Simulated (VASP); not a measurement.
OSZICAR of a VASP run on HfGe$_{2}$ (space group Cmcm):

File OSZICAR:
```
       N       E                     dE             d eps       ncg     rms          rms(c)
DAV:   1     0.643395979707E+03    0.64340E+03   -0.27432E+04  2263   0.309E+03
DAV:   2     0.630422508568E+02   -0.58035E+03   -0.56647E+03  1890   0.724E+02
DAV:   3    -0.413617393077E+02   -0.10440E+03   -0.10183E+03  2131   0.190E+02
DAV:   4    -0.469967359662E+02   -0.56350E+01   -0.55657E+01  2300   0.483E+01
DAV:   5    -0.471072277180E+02   -0.11049E+00   -0.11018E+00  2292   0.696E+00    0.579E+01
DAV:   6    -0.457151349298E+02    0.13921E+01   -0.42512E+00  2762   0.660E+00    0.360E+01
DAV:   7    -0.455864198790E+02    0.12872E+00   -0.15062E+00  2290   0.808E+00    0.368E+00
DAV:   8    -0.455421376879E+02    0.44282E-01   -0.26404E-01  2335   0.323E+00    0.176E+00
DAV:   9    -0.455389675092E+02    0.31702E-02   -0.65629E-02  2260   0.180E+00    0.447E-01
DAV:  10    -0.455381838935E+02    0.78362E-03   -0.10393E-02  2354   0.905E-01    0.271E-01
DAV:  11    -0.455381428861E+02    0.41007E-04   -0.12254E-03  2428   0.413E-01    0.117E-01
DAV:  12    -0.455381328347E+02    0.10051E-04   -0.19393E-04  2346   0.119E-01    0.504E-02
DAV:  13    -0.455381337872E+02   -0.95242E-06   -0.99492E-06  2119   0.218E-02
   1 F= -.45538134E+02 E0= -.45499175E+02  d E =-.779173E-01
```

Problem. Which electronic solver shows in the log?

Solution. It is blocked Davidson (ALGO = Normal, or the opening steps of other solvers). The INCAR had ALGO = Normal.

Problem. Can the final energy be trusted as converged?

Solution. Self-consistency was reached. It stopped with EDIFF = 1E-6, NELM = 100 (LDA (Ceperley-Alder, Perdew-Zunger), plane waves, VASP's LDA PAW potentials (set 64)).

The structure comes from a computed database's HfGe2 entry; how it stands against other phases isn't given here. The cell was not relaxed at this level. The k-mesh is coarse (spacing up to 0.43 per Å, 2π included), so the numbers may not be converged in it. The run is one of a series of settings (GGA removed, POTCAR Hf_pv Ge_d (LDA.64 set) against the base run), some of them coarse on purpose.
